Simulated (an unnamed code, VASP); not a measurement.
**Cross-check of HfO2 between VASP and the unnamed code**

Aim: how closely do two programs agree when they are given the same cell, functional and k mesh? The cell is taken from a series of runs on this material, whose earlier steps may have relaxed, scaled, displaced or heated it; both programs get it as it stands.

Program: the unnamed code. Level of theory: plane waves, with VASP 6.6.1 beside it; PBE. Results are calculated unless marked as measured.

### Step 1. Set-up

The cell holds 3 atoms: 1 Hf and 2 O. Its edges and angles: a = 3.118 Å, b = 3.095 Å, c = 28.700 Å, α = 90.0°, β = 90.0°, γ = 120.2°. Vacuum lies along c.

Structure file:

```xyz
3
Lattice="3.1181 0.0000 0.0000 -1.5591 2.6734 0.0000 0.0000 0.0000 28.7000" Properties=species:S:1:pos:R:3
Hf    0.0000    1.7808   10.0000
O     1.5591    0.8919   11.1677
O     1.5591    0.8919    8.8323
```

### Step 2. VASP: zone-centre phonons, PBE, pair 1

Second derivatives magnify differences that forces hide, and they need a tight electronic threshold.

Lines of VASP's logs that name or quote its potential files are left out.

Input file INCAR:

```
SYSTEM = HfO2
PREC = Accurate
ENCUT = 600
EDIFF = 1E-08
NELM = 120
ISMEAR = 0
SIGMA = 0.01
LREAL = .FALSE.
ALGO = Normal
GGA = PE
NBANDS = 17
LASPH = .TRUE.
LORBIT = 11
LWAVE = .FALSE.
LCHARG = .FALSE.
ISIF = 2
IBRION = 8
GGA_COMPAT = .FALSE.
EFERMI = MIDGAP
NELMDL = -8
KPAR = 2
```

Input file POSCAR:

```
HfO2
1.0
    3.1181450886      0.0000000000      0.0000000000
   -1.5590725443      2.6733889308      0.0000000000
    0.0000000000      0.0000000000     28.7000000000
Hf O
1 2
Direct
    0.3330526337      0.6661052675      0.3484320557
    0.6668070164      0.3336140329      0.3891180121
    0.6668070164      0.3336140329      0.3077460993
```

Input file KPOINTS:

```
Automatic mesh
0
Gamma
12 12 1
0 0 0
```

PAW data sets: Hf_pv and O (PBE family, release 64).

Command:

```sh
$ mpirun -np 2 vasp_std
```

Numbers of over 12 decimals in the logs are rounded to 6 here.

Log:

```text
[banner, memory and clock lines left out]
running    2 mpi-ranks, on    1 nodes
 distrk:  each k-point on    1 cores,    2 groups
 distr:  one band on    1 cores,    1 groups

 POSCAR found type information on POSCAR HfO
 POSCAR found :  2 types and       3 ions
 LDA part: xc-table for (Slater+PW92), standard interpolation
 POSCAR, INCAR and KPOINTS ok, starting setup
 FFT: planning ... GRIDC
 FFT: planning ... GRID_SOFT
 FFT: planning ... GRID
 WAVECAR not read
 entering main loop
       N       E                     dE             d eps       ncg     rms          rms(c)
DAV:   1     0.151278252895E+03    0.15128E+03   -0.10884E+04  1806   0.107E+03
DAV:   2    -0.133385899355E+02   -0.16462E+03   -0.15807E+03  2027   0.225E+02
DAV:   3    -0.332958671358E+02   -0.19957E+02   -0.19891E+02  1828   0.829E+01
DAV:   4    -0.336521728711E+02   -0.35631E+00   -0.35526E+00  2236   0.119E+01
DAV:   5    -0.336552714007E+02   -0.30985E-02   -0.30964E-02  1975   0.110E+00
DAV:   6    -0.336553418401E+02   -0.70439E-04   -0.70418E-04  2184   0.157E-01
DAV:   7    -0.336553443630E+02   -0.25229E-05   -0.25223E-05  2043   0.272E-02
DAV:   8    -0.336553444706E+02   -0.10756E-06   -0.10750E-06  2204   0.536E-03    0.501E+01
DAV:   9    -0.284214564071E+02    0.52339E+01   -0.26051E+01  1632   0.350E+01    0.472E+01
DAV:  10    -0.281957467511E+02    0.22571E+00   -0.17491E+00  1733   0.967E+00    0.319E+01
DAV:  11    -0.281637750116E+02    0.31972E-01   -0.33436E-01  1823   0.505E+00    0.721E+00
DAV:  12    -0.281443239958E+02    0.19451E-01   -0.46785E-02  1686   0.165E+00    0.157E+00
DAV:  13    -0.281442098407E+02    0.11416E-03   -0.35421E-03  2124   0.433E-01    0.539E-01
DAV:  14    -0.281442041229E+02    0.57178E-05   -0.92813E-05  1959   0.731E-02    0.212E-01
[...]
DAV:  23    -0.281445751774E+02   -0.53647E-05   -0.20451E-07  1998   0.108E-03    0.304E-04
DAV:  24    -0.281445770157E+02   -0.18383E-05   -0.28752E-08  1855   0.455E-04    0.188E-04
DAV:  25    -0.281445776749E+02   -0.65920E-06   -0.46577E-09  1775   0.233E-04    0.978E-05
DAV:  26    -0.281445780319E+02   -0.35695E-06   -0.53621E-09  1660   0.200E-04    0.573E-05
DAV:  27    -0.281445780850E+02   -0.53091E-07    0.11255E-10  1511   0.751E-05    0.182E-05
DAV:  28    -0.281445780956E+02   -0.10658E-07    0.35633E-10  1042   0.312E-05    0.231E-05
DAV:  29    -0.281445781081E+02   -0.12440E-07    0.34253E-10  1217   0.342E-05    0.139E-06
DAV:  30    -0.281445781101E+02   -0.19804E-08    0.37471E-10  1070   0.137E-05
   1 F= -.28144578E+02 E0= -.28144578E+02  d E =0.000000E+00
 Linear response reoptimize wavefunctions to high precision
DAV:   1    -0.281445781091E+02    0.99089E-09    0.36982E-10  1212   0.745E-06
DAV:   2    -0.281445781091E+02   -0.72760E-11    0.37251E-10   857   0.173E-06
 Linear response DOF=           6
 Linear response progress:
  Degree of freedom:   1/  6
       N       E                     dE             d eps       ncg     rms          rms(c)
RMM:   1    -0.217215617589E+00   -0.21722E+00    0.28029E+00  2944   0.103E+01
RMM:   2    -0.210020411506E+00    0.71952E-02   -0.26281E-02  3923   0.119E+00    0.107E+00
RMM:   3    -0.209622885519E+00    0.39753E-03   -0.68056E-04  4752   0.180E-01    0.605E-01
RMM:   4    -0.208871298009E+00    0.75159E-03   -0.16281E-04  5252   0.990E-02    0.188E-01
RMM:   5    -0.208649545031E+00    0.22175E-03   -0.16636E-04  5316   0.329E-02    0.237E-02
RMM:   6    -0.208654180281E+00   -0.46352E-05   -0.40643E-05  5227   0.115E-02    0.215E-02
RMM:   7    -0.208649446846E+00    0.47334E-05   -0.13951E-05  5768   0.304E-03    0.189E-02
RMM:   8    -0.208636347255E+00    0.13100E-04    0.27202E-07  5079   0.234E-03    0.873E-03
RMM:   9    -0.208639369764E+00   -0.30225E-05   -0.10067E-05  5250   0.827E-04    0.190E-03
RMM:  10    -0.208639005099E+00    0.36467E-06   -0.26161E-06  5806   0.302E-04    0.988E-04
RMM:  11    -0.208639003541E+00    0.15582E-08   -0.12548E-06  5396   0.137E-04    0.165E-04
RMM:  12    -0.208639070405E+00   -0.66864E-07   -0.72819E-07  5581   0.704E-05    0.111E-04
RMM:  13    -0.208639070825E+00   -0.41965E-09   -0.24222E-07  5549   0.407E-05    0.432E-05
RMM:  14    -0.208639085220E+00   -0.14394E-07   -0.15086E-07  5397   0.296E-05    0.321E-05
[...]
RMM:   8    -0.208030364555E+00    0.23320E-05   -0.36234E-06  3101   0.106E-03    0.109E-02
RMM:   9    -0.208023890819E+00    0.64737E-05   -0.29398E-06  2983   0.120E-03    0.187E-03
RMM:  10    -0.208024347270E+00   -0.45645E-06   -0.20989E-06  3185   0.314E-04    0.366E-04
RMM:  11    -0.208024291428E+00    0.55842E-07   -0.10889E-06  3217   0.143E-04    0.311E-05
RMM:  12    -0.208024284968E+00    0.64598E-08   -0.58479E-07  3233   0.693E-05    0.702E-05
RMM:  13    -0.208024300906E+00   -0.15937E-07   -0.42086E-07  3332   0.411E-05    0.546E-06
RMM:  14    -0.208024318559E+00   -0.17653E-07   -0.21709E-07  3049   0.301E-05    0.538E-06
RMM:  15    -0.208024329523E+00   -0.10964E-07   -0.14197E-07  2868   0.282E-05    0.175E-05
RMM:  16    -0.208024324847E+00    0.46763E-08   -0.88345E-08  2820   0.239E-05    0.435E-06
 first order change of Fermi-energy   0.52654E+00
 force on displaced ion       1 direction 2 :   0.000 -13.308   0.000
 Linear response progress:
  Degree of freedom:   3/  6
[...]
RMM:  23    -0.303632138836E+00   -0.26848E-07   -0.64362E-07  2678   0.306E-05    0.375E-06
RMM:  24    -0.303632122771E+00    0.16065E-07   -0.13900E-07  2626   0.288E-05    0.346E-06
RMM:  25    -0.303632125861E+00   -0.30905E-08   -0.22229E-07  2431   0.283E-05    0.149E-06
RMM:  26    -0.303632134913E+00   -0.90515E-08   -0.12857E-07  2586   0.289E-05    0.146E-07
RMM:  27    -0.303632127273E+00    0.76401E-08   -0.10612E-07  2092   0.280E-05    0.390E-07
RMM:  28    -0.303632139253E+00   -0.11980E-07   -0.23607E-07  2399   0.284E-05    0.760E-08
 first order change of Fermi-energy   0.20321E-03
 force on displaced ion       1 direction 3 :  -0.000   0.000 -28.914
 Linear response progress:
  Degree of freedom:   4/  6
       N       E                     dE             d eps       ncg     rms          rms(c)
RMM:   1    -0.360405913807E+00   -0.36041E+00    0.30695E-01  5807   0.384E+00
RMM:   2    -0.357498574511E+00    0.29073E-02   -0.83528E-03  3831   0.625E-01    0.615E-01
RMM:   3    -0.358818190858E+00   -0.13196E-02   -0.73090E-04  3833   0.180E-01    0.368E-01
RMM:   4    -0.361222240596E+00   -0.24040E-02   -0.70115E-04  3777   0.184E-01    0.305E-02
RMM:   5    -0.360893855713E+00    0.32838E-03   -0.40804E-05  4177   0.363E-02    0.208E-02
RMM:   6    -0.360777052358E+00    0.11680E-03   -0.36058E-06  4263   0.129E-02    0.108E-02
RMM:   7    -0.360782943747E+00   -0.58914E-05   -0.39660E-07  4466   0.358E-03    0.654E-03
RMM:   8    -0.360781911965E+00    0.10318E-05    0.20418E-08  4758   0.104E-03    0.411E-03
RMM:   9    -0.360785005027E+00   -0.30931E-05    0.10675E-07  4629   0.654E-04    0.151E-03
RMM:  10    -0.360785751124E+00   -0.74610E-06    0.24223E-08  4713   0.444E-04    0.341E-04
RMM:  11    -0.360785018766E+00    0.73236E-06    0.25485E-08  4552   0.130E-04    0.494E-05
RMM:  12    -0.360785094722E+00   -0.75956E-07   -0.11025E-07  4918   0.612E-05    0.430E-05
RMM:  13    -0.360785156904E+00   -0.62182E-07   -0.76943E-08  4907   0.451E-05    0.131E-05
RMM:  14    -0.360785176264E+00   -0.19360E-07    0.47191E-08  4768   0.417E-05    0.118E-05
RMM:  15    -0.360785187101E+00   -0.10837E-07    0.40177E-08  4492   0.396E-05    0.108E-06
RMM:  16    -0.360785186308E+00    0.79306E-09    0.39993E-08  3509   0.387E-05    0.496E-07
 first order change of Fermi-energy   0.83119E-04
 force on displaced ion       2 direction 1 :  -2.402   0.049  -0.003
 Linear response progress:
  Degree of freedom:   5/  6
       N       E                     dE             d eps       ncg     rms          rms(c)
RMM:   1    -0.361252762086E+00   -0.36125E+00    0.29555E-01  3329   0.384E+00
RMM:   2    -0.357335469351E+00    0.39173E-02   -0.87536E-03  2220   0.636E-01    0.615E-01
RMM:   3    -0.358664724798E+00   -0.13293E-02   -0.76382E-04  2251   0.181E-01    0.369E-01
RMM:   4    -0.361076507692E+00   -0.24118E-02   -0.69587E-04  2182   0.183E-01    0.301E-02
RMM:   5    -0.360748403117E+00    0.32810E-03   -0.41374E-05  2412   0.359E-02    0.207E-02
RMM:   6    -0.360631471783E+00    0.11693E-03   -0.36386E-06  2441   0.129E-02    0.107E-02
RMM:   7    -0.360634609673E+00   -0.31379E-05   -0.47475E-07  2611   0.353E-03    0.759E-03
RMM:   8    -0.360635155893E+00   -0.54622E-06   -0.10416E-07  2668   0.165E-03    0.399E-03
RMM:   9    -0.360636582051E+00   -0.14262E-05    0.57756E-09  2643   0.760E-04    0.122E-03
RMM:  10    -0.360638821972E+00   -0.22399E-05   -0.55676E-09  2726   0.460E-04    0.614E-04
RMM:  11    -0.360639260895E+00   -0.43892E-06    0.23304E-09  2792   0.114E-04    0.880E-05
RMM:  12    -0.360638806198E+00    0.45470E-06   -0.49243E-09  2479   0.764E-05    0.457E-05
RMM:  13    -0.360638867658E+00   -0.61460E-07   -0.81637E-08  2652   0.521E-05    0.213E-05
RMM:  14    -0.360638886046E+00   -0.18388E-07    0.20829E-08  2770   0.423E-05    0.106E-05
RMM:  15    -0.360638873201E+00    0.12845E-07   -0.13047E-09  2705   0.387E-05    0.295E-06
RMM:  16    -0.360638869815E+00    0.33857E-08    0.19836E-08  2699   0.428E-05    0.500E-06
 first order change of Fermi-energy  -0.30534E+00
 force on displaced ion       2 direction 2 :  -0.000  -2.444  -0.193
 Linear response progress:
  Degree of freedom:   6/  6
       N       E                     dE             d eps       ncg     rms          rms(c)
RMM:   1    -0.408770991395E+00   -0.40877E+00    0.27092E-01  3204   0.374E+00
RMM:   2    -0.400634573571E+00    0.81364E-02   -0.85251E-03  2165   0.618E-01    0.661E-01
RMM:   3    -0.401171149918E+00   -0.53658E-03   -0.14593E-03  2327   0.221E-01    0.472E-01
RMM:   4    -0.402894136767E+00   -0.17230E-02   -0.24058E-03  2474   0.273E-01    0.127E-01
RMM:   5    -0.402454853707E+00    0.43928E-03   -0.35896E-04  2264   0.112E-01    0.390E-02
RMM:   6    -0.402235581910E+00    0.21927E-03   -0.22202E-05  2499   0.265E-02    0.237E-02
RMM:   7    -0.402097420838E+00    0.13816E-03   -0.20178E-06  2523   0.143E-02    0.927E-03
RMM:   8    -0.402074507395E+00    0.22913E-04   -0.15771E-06  2485   0.407E-03    0.398E-03
RMM:   9    -0.402043133299E+00    0.31374E-04   -0.85271E-07  2558   0.318E-03    0.120E-03
RMM:  10    -0.402016857073E+00    0.26276E-04   -0.30505E-06  2645   0.466E-03    0.233E-03
RMM:  11    -0.402003857767E+00    0.12999E-04   -0.51851E-07  2661   0.183E-03    0.668E-04
RMM:  12    -0.401996131736E+00    0.77260E-05   -0.49163E-07  2721   0.121E-03    0.169E-04
RMM:  13    -0.401993961993E+00    0.21697E-05   -0.36784E-07  2809   0.979E-04    0.406E-04
RMM:  14    -0.401992857258E+00    0.11047E-05   -0.26925E-07  2772   0.409E-04    0.522E-05
[...]
RMM:  18    -0.401991277791E+00    0.61536E-07    0.31843E-07  2726   0.836E-05    0.173E-05
RMM:  19    -0.401991246593E+00    0.31197E-07    0.30761E-07  2714   0.851E-05    0.262E-06
RMM:  20    -0.401991224069E+00    0.22524E-07    0.36380E-07  2643   0.480E-05    0.192E-06
RMM:  21    -0.401991208298E+00    0.15771E-07    0.10305E-07  2566   0.478E-05    0.152E-06
RMM:  22    -0.401991206847E+00    0.14515E-08    0.22726E-07  2441   0.365E-05    0.116E-06
RMM:  23    -0.401991203268E+00    0.35789E-08    0.14402E-07  2527   0.395E-05    0.578E-07
RMM:  24    -0.401991201454E+00    0.18135E-08    0.13843E-07  2320   0.357E-05    0.442E-07
RMM:  25    -0.401991200436E+00    0.10185E-08    0.14137E-07  2367   0.359E-05    0.807E-08
 first order change of Fermi-energy  -0.24142E+01
 force on displaced ion       2 direction 3 :   0.000  -0.180 -20.897
 Linear response finished
```

Hardware: 2 MPI ranks of Intel Xeon 6975P-C (Granite Rapids), shared host.

From OUTCAR (step 2):

```text
ion  position               nearest neighbor table
   1  0.333  0.666  0.348-   2 2.13   3 2.13   2 2.14   2 2.14   3 2.14   3 2.14
   2  0.667  0.334  0.389-   1 2.13   1 2.14   1 2.14
   3  0.667  0.334  0.308-   1 2.13   1 2.14   1 2.14

  LATTYP: Found a base centered orthorhombic cell.
 ALAT       =     3.1181450886
 B/A-ratio  =     1.7147302995
 C/A-ratio  =     9.2041900503

 Subroutine GETGRP returns: Found  4 space group operations
 (whereof  2 operations were pure point group operations)

The static configuration has the point symmetry C_1h.
 The point group associated with its full space group is C_2v.

 Found     43 irreducible k-points:

   k-points           NKPTS =     43   k-points in BZ     NKDIM =     43   number of bands    NBANDS=     17

   dimension x,y,z NGX =    28 NGY =   28 NGZ =  240
   dimension x,y,z NGXF=    56 NGYF=   56 NGZF=  480

   ENCUT  =  600.0 eV  44.10 Ry    6.64 a.u.   6.23  6.18 57.32*2*pi/ulx,y,z

   NELECT =      22.0000    total number of electrons

 k-points in reciprocal lattice and weights: Automatic mesh
   0.00000000  0.00000000  0.00000000       0.007
   0.08333333  0.00000000  0.00000000       0.028
   0.16666667  0.00000000  0.00000000       0.028
   0.25000000  0.00000000  0.00000000       0.028
   0.33333333  0.00000000  0.00000000       0.028
   0.41666667 -0.00000000  0.00000000       0.028
   0.50000000  0.00000000  0.00000000       0.014
   0.00000000  0.08333333  0.00000000       0.014
   0.08333333  0.08333333  0.00000000       0.028
[...]
0.16666667  0.41666667  0.00000000       0.014
   0.00000000  0.50000000  0.00000000       0.007

 average (electrostatic) potential at core
       1 -48.0397       2 -80.3032       3 -80.3032

  Total       -0.1415932      0.3252949     -0.4541292      0.0000000      0.0000000      0.0000000
  in kB       -0.9482277      2.1784495     -3.0412328      0.0000000      0.0000000      0.0000000
  external PRESSURE =      -0.6036703 kB  Pullay stress =       0.0000000 kB

  energy-cutoff  :      600.00
  volume of cell :      239.24
      direct lattice vectors                 reciprocal lattice vectors
     3.118145089  0.000000000  0.000000000     0.320703486  0.187028529  0.000000000
    -1.559072544  2.673388931  0.000000000     0.000000000  0.374057059  0.000000000
     0.000000000  0.000000000 28.700000000     0.000000000  0.000000000  0.034843206

 POSITION                                       TOTAL-FORCE (eV/Angst)
 -----------------------------------------------------------------------------------
     -0.00000      1.78076     10.00000        -0.000000      0.002945      0.000000
      1.55907      0.89188     11.16769         0.000000     -0.001473     -0.158680
      1.55907      0.89188      8.83231         0.000000     -0.001473      0.158680
 -----------------------------------------------------------------------------------
    total drift:                                0.000001      0.000118     -0.000133

 Eigenvectors and eigenvalues of the dynamical matrix
 ----------------------------------------------------

   1 f  =   20.435201 THz   128.398154 2PiTHz  681.644932 cm-1    84.513162 meV
             X         Y         Z           dx          dy          dz
     -0.000000  1.780758 10.000000     0.000000    0.003247   -0.000000
      1.559073  0.891880 11.167687    -0.000000   -0.005619   -0.707081
      1.559073  0.891880  8.832313    -0.000000   -0.005619    0.707081

   2 f  =   16.139359 THz   101.406584 2PiTHz  538.351074 cm-1    66.746996 meV
             X         Y         Z           dx          dy          dz
     -0.000000  1.780758 10.000000     0.000000    0.000000    0.389866
      1.559073  0.891880 11.167687    -0.000000   -0.008898   -0.651094
      1.559073  0.891880  8.832313    -0.000000    0.008898   -0.651094

   3 f  =   10.951122 THz    68.807926 2PiTHz  365.290097 cm-1    45.290179 meV
             X         Y         Z           dx          dy          dz
     -0.000000  1.780758 10.000000     0.000000   -0.389748    0.000000
      1.559073  0.891880 11.167687    -0.000000    0.651162   -0.006069
      1.559073  0.891880  8.832313    -0.000000    0.651162    0.006069

   4 f  =   10.896203 THz    68.462863 2PiTHz  363.458210 cm-1    45.063055 meV
             X         Y         Z           dx          dy          dz
     -0.000000  1.780758 10.000000     0.389911    0.000000    0.000000
      1.559073  0.891880 11.167687    -0.651141   -0.000000    0.000000
      1.559073  0.891880  8.832313    -0.651141   -0.000000    0.000000

   5 f  =    0.000369 THz     0.002320 2PiTHz    0.012318 cm-1     0.001527 meV
             X         Y         Z           dx          dy          dz
     -0.000000  1.780758 10.000000     0.000000    0.000000   -0.920859
      1.559073  0.891880 11.167687     0.000000   -0.000054   -0.275698
      1.559073  0.891880  8.832313     0.000000    0.000054   -0.275698

   6 f/i=    0.000064 THz     0.000405 2PiTHz    0.002150 cm-1     0.000267 meV
             X         Y         Z           dx          dy          dz
     -0.000000  1.780758 10.000000     0.920853    0.000000    0.000000
      1.559073  0.891880 11.167687     0.275709    0.000000    0.000000
      1.559073  0.891880  8.832313     0.275709    0.000000    0.000000

   7 f/i=    0.002786 THz     0.017502 2PiTHz    0.092916 cm-1     0.011520 meV
             X         Y         Z           dx          dy          dz
     -0.000000  1.780758 10.000000     0.000000   -0.920916   -0.000000
      1.559073  0.891880 11.167687     0.000000   -0.275603    0.000075
      1.559073  0.891880  8.832313     0.000000   -0.275603   -0.000075

   8 f/i=    5.207337 THz    32.718666 2PiTHz  173.698078 cm-1    21.535807 meV
             X         Y         Z           dx          dy          dz
     -0.000000  1.780758 10.000000    -0.000000   -0.000000    0.004836
      1.559073  0.891880 11.167687    -0.000000    0.707051   -0.008215
      1.559073  0.891880  8.832313     0.000000   -0.707051   -0.008215

   9 f/i=    5.224159 THz    32.824359 2PiTHz  174.259188 cm-1    21.605376 meV
             X         Y         Z           dx          dy          dz
     -0.000000  1.780758 10.000000     0.000000   -0.000000    0.000000
      1.559073  0.891880 11.167687    -0.707107   -0.000000    0.000000
      1.559073  0.891880  8.832313     0.707107    0.000000    0.000000

 ELASTIC MODULI CONTR FROM IONIC RELAXATION (kBar)
 Direction    XX          YY          ZZ          XY          YZ          ZX
 --------------------------------------------------------------------------------
 XX         -22.2811    -18.7431   -102.5551     -0.0000     -0.0000     -0.0000
 YY         -18.7431    -24.4327   -103.1635     -0.0000      0.0000     -0.0000
 ZZ        -102.5551   -103.1635   -504.9705     -0.0000     -0.0000     -0.0000
 XY          -0.0000     -0.0000     -0.0000     -2.1523     -0.0000     -0.0000
 YZ          -0.0000     -0.0000      0.0000     -0.0000     -0.0491     -0.0000
 ZX          -0.0000     -0.0000     -0.0000     -0.0000     -0.0000      0.0000
 --------------------------------------------------------------------------------
```

(Continued in part 2 of 2.)

[Lines on the potential files, build, host, timing and source positions are cut from VASP's logs without a mark.]

[Logs are printed without paths, hosts, clocks, repeated set-up lines and the standing remarks that a program may print on its own settings, such as how far it seeks lower states.]

[Hosts, paths, dates, database ids (printed as entryN), source tags and the programs' standing remarks are cut or masked in the printed files.]

[VASP runs that did not converge can be left out without a line of their own.]
